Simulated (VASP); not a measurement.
Computed with PBE GGA, VASP's PBE PAW potentials (set 64) (plane waves; VASP 6.6.1).

A VASP calculation is set up with these files.

**INCAR**
```
IBRION = 2
LASPH = .True.   # aspherical one-centre terms
ENCUT = 400   # plane-wave cut-off (eV)
LWAVE = .False.
EDIFF = 1E-6
LREAL = .False.   # projection in real space or not
ISIF = 3   # ions, shape and volume
NELM = 100
EDIFFG = -0.01   # ionic stop
GGA = PE   # PBE
SIGMA = 0.05   # width (eV)
PREC = Accurate
NSW = 60   # most ionic steps
LMAXMIX = 4
ALGO = Normal   # blocked Davidson
ISMEAR = 0
LCHARG = .False.
SYSTEM = Sn
```

### KPOINTS
```
Automatic mesh
0
Gamma
6 6 6
0 0 0
```

File POSCAR:
```
Sn
1.0
  0.0000000000   3.2445000000   3.2445000000
  3.2445000000   0.0000000000   3.2445000000
  3.2445000000   3.2445000000   0.0000000000
Sn
2
Cart
  0.0000000000   0.0000000000   0.0000000000
  1.6222500000   1.6222500000   1.6222500000
```

POTCAR, in this order: Sn_d (PBE.64 set). Program: vasp_std.

What VASP printed:

File OUTCAR:
```
 ion  position               nearest neighbor table
   1  0.000  0.000  0.000-   2 2.81   2 2.81   2 2.81   2 2.81
   2  0.250  0.250  0.250-   1 2.81   1 2.81   1 2.81   1 2.81
  LATTYP: Found a face centered cubic cell.
 ALAT       =     6.4890000000
 Subroutine PRICEL returns:
 Original cell was already a primitive cell.
 Subroutine GETGRP returns: Found 48 space group operations
The static configuration has the point symmetry T_d .
 The point group associated with its full space group is O_h .
The dynamic configuration has the point symmetry T_d .
 Subroutine INISYM returns: Found 48 space group operations
 Subroutine IBZKPT returns following result:
 Found     16 irreducible k-points:

 Following reciprocal coordinates:
            Coordinates               Weight
  0.000000  0.000000  0.000000      1.000000
  0.166667  0.000000  0.000000      8.000000
  0.333333  0.000000  0.000000      8.000000
  0.500000  0.000000  0.000000      4.000000
  0.166667  0.166667  0.000000      6.000000
  0.333333  0.166667  0.000000     24.000000
  0.500000  0.166667  0.000000     24.000000
 -0.333333  0.166667  0.000000     24.000000
 -0.166667  0.166667  0.000000     12.000000
  0.333333  0.333333  0.000000      6.000000
  0.500000  0.333333  0.000000     24.000000
 -0.333333  0.333333  0.000000     12.000000
  0.500000  0.500000  0.000000      3.000000
  0.500000  0.333333  0.166667     24.000000
 -0.333333  0.333333  0.166667     24.000000
 -0.333333  0.500000  0.166667     12.000000
   k-points           NKPTS =     16   k-points in BZ     NKDIM =     16   number of bands    NBANDS=     18
   number of dos      NEDOS =    301   number of ions     NIONS =      2
   total plane-waves  NPLWV =  27000
   dimension x,y,z NGX =    30 NGY =   30 NGZ =   30
   dimension x,y,z NGXF=    60 NGYF=   60 NGZF=   60
   ions per type =               2
   PREC   = accura    normal or accurate (medium, high low for compatibility)
...
```

### OSZICAR
```
       N       E                     dE             d eps       ncg     rms          rms(c)
DAV:   1     0.193933360166E+03    0.19393E+03   -0.13320E+04   576   0.194E+03
DAV:   2     0.105817604419E+02   -0.18335E+03   -0.18162E+03   582   0.404E+02
DAV:   3    -0.708501253478E+01   -0.17667E+02   -0.17592E+02   630   0.141E+02
DAV:   4    -0.764857408695E+01   -0.56356E+00   -0.56264E+00   656   0.277E+01
DAV:   5    -0.766986371000E+01   -0.21290E-01   -0.21289E-01   792   0.478E+00    0.326E+00
DAV:   6    -0.762652042982E+01    0.43343E-01   -0.29833E-02   690   0.236E+00    0.192E+00
DAV:   7    -0.760558314050E+01    0.20937E-01   -0.53249E-02   624   0.257E+00    0.173E-01
DAV:   8    -0.760750761916E+01   -0.19245E-02   -0.56222E-03   612   0.945E-01    0.586E-02
DAV:   9    -0.760790841883E+01   -0.40080E-03   -0.58642E-04   676   0.171E-01    0.167E-02
DAV:  10    -0.760792167642E+01   -0.13258E-04   -0.36704E-05   656   0.553E-02    0.575E-03
DAV:  11    -0.760792594221E+01   -0.42658E-05   -0.80393E-06   472   0.223E-02    0.161E-03
DAV:  12    -0.760792591733E+01    0.24882E-07   -0.37341E-07   386   0.894E-03
   1 F= -.76079259E+01 E0= -.76076584E+01  d E =-.760793E+01
       N       E                     dE             d eps       ncg     rms          rms(c)
DAV:   1    -0.105451216481E+02   -0.29372E+01   -0.73132E+01   638   0.166E+02    0.887E+00
DAV:   2    -0.827289456785E+01    0.22722E+01   -0.37754E+00   724   0.336E+01    0.415E+00
DAV:   3    -0.768052256846E+01    0.59237E+00   -0.20010E+00   752   0.226E+01    0.551E-01
DAV:   4    -0.765442432358E+01    0.26098E-01   -0.10853E-01   738   0.450E+00    0.220E-01
DAV:   5    -0.765103073829E+01    0.33936E-02   -0.56012E-03   752   0.115E+00    0.730E-02
DAV:   6    -0.765076182366E+01    0.26891E-03   -0.85646E-04   668   0.293E-01    0.235E-02
DAV:   7    -0.765076395651E+01   -0.21328E-05   -0.24296E-05   724   0.544E-02    0.739E-03
DAV:   8    -0.765077518876E+01   -0.11232E-04   -0.18021E-05   454   0.205E-02    0.370E-03
DAV:   9    -0.765077503730E+01    0.15146E-06   -0.19131E-06   428   0.237E-02
   2 F= -.76507750E+01 E0= -.76505073E+01  d E =-.428491E-01
       N       E                     dE             d eps       ncg     rms          rms(c)
DAV:   1    -0.788367299480E+01   -0.23290E+00   -0.48878E+00   638   0.366E+01    0.255E+00
DAV:   2    -0.770014532762E+01    0.18353E+00   -0.34140E-01   724   0.995E+00    0.113E+00
DAV:   3    -0.765911161087E+01    0.41034E-01   -0.12356E-01   744   0.574E+00    0.171E-01
DAV:   4    -0.765703174592E+01    0.20799E-02   -0.44376E-03   608   0.811E-01    0.394E-02
DAV:   5    -0.765693712290E+01    0.94623E-04   -0.21860E-04   810   0.121E-01    0.199E-02
DAV:   6    -0.765693451709E+01    0.26058E-05   -0.33085E-05   582   0.784E-02    0.976E-03
DAV:   7    -0.765693674471E+01   -0.22276E-05   -0.22608E-06   502   0.115E-02    0.161E-03
DAV:   8    -0.765693698644E+01   -0.24172E-06   -0.12101E-06   438   0.712E-03
   3 F= -.76569370E+01 E0= -.76566758E+01  d E =-.490111E-01
```

### OUTCAR
```
------------------------ aborting loop because EDIFF is reached ----------------------------------------
  FORCE on cell =-STRESS in cart. coord.  units (eV):
  Direction    XX          YY          ZZ          XY          YZ          ZX
  --------------------------------------------------------------------------------------
  Total       -0.0054860     -0.0054860     -0.0054860      0.0000000      0.0000000      0.0000000
  in kB       -0.1196984     -0.1196984     -0.1196984      0.0000000      0.0000000      0.0000000
  external PRESSURE =      -0.1196984 kB  Pullay stress =       0.0000000 kB
  volume of cell :       73.43
      direct lattice vectors                 reciprocal lattice vectors
    -0.000000000  3.323660264  3.323660264    -0.150436555  0.150436555  0.150436555
     3.323660264 -0.000000000  3.323660264     0.150436555 -0.150436555  0.150436555
     3.323660264  3.323660264  0.000000000     0.150436555  0.150436555 -0.150436555
 POSITION                                       TOTAL-FORCE (eV/Angst)
 -----------------------------------------------------------------------------------
      0.00000      0.00000      0.00000         0.000000      0.000000      0.000000
      1.66183      1.66183      1.66183        -0.000000     -0.000000     -0.000000
 -----------------------------------------------------------------------------------
    total drift:                                0.000000      0.000000      0.000000
  FREE ENERGIE OF THE ION-ELECTRON SYSTEM (eV)
  ---------------------------------------------------
  free  energy   TOTEN  =        -7.6569369864 eV

  energy  without entropy=       -7.6564145588  energy(sigma->0) =       -7.65667577

 reached required accuracy - stopping structural energy minimisation
```
(Selected blocks of OUTCAR.)

**CONTCAR**
```
Sn
   1.00000000000000
    -0.0000000000000000    3.3236602641024113    3.3236602641024113
     3.3236602641024113   -0.0000000000000000    3.3236602641024113
     3.3236602641024113    3.3236602641024113    0.0000000000000000
  Sn
     2
Direct
     0.0000000000000000    0.0000000000000000    0.0000000000000000
     0.2500000000000000    0.2500000000000000    0.2500000000000000
```

Energy and stress use the plane-wave basis of the starting cell.

The compound is Sn in the diamond structure, grey tin, stable below 13 °C. This run relaxes it. Symmetry was kept, so distortions that lower it aren't found.
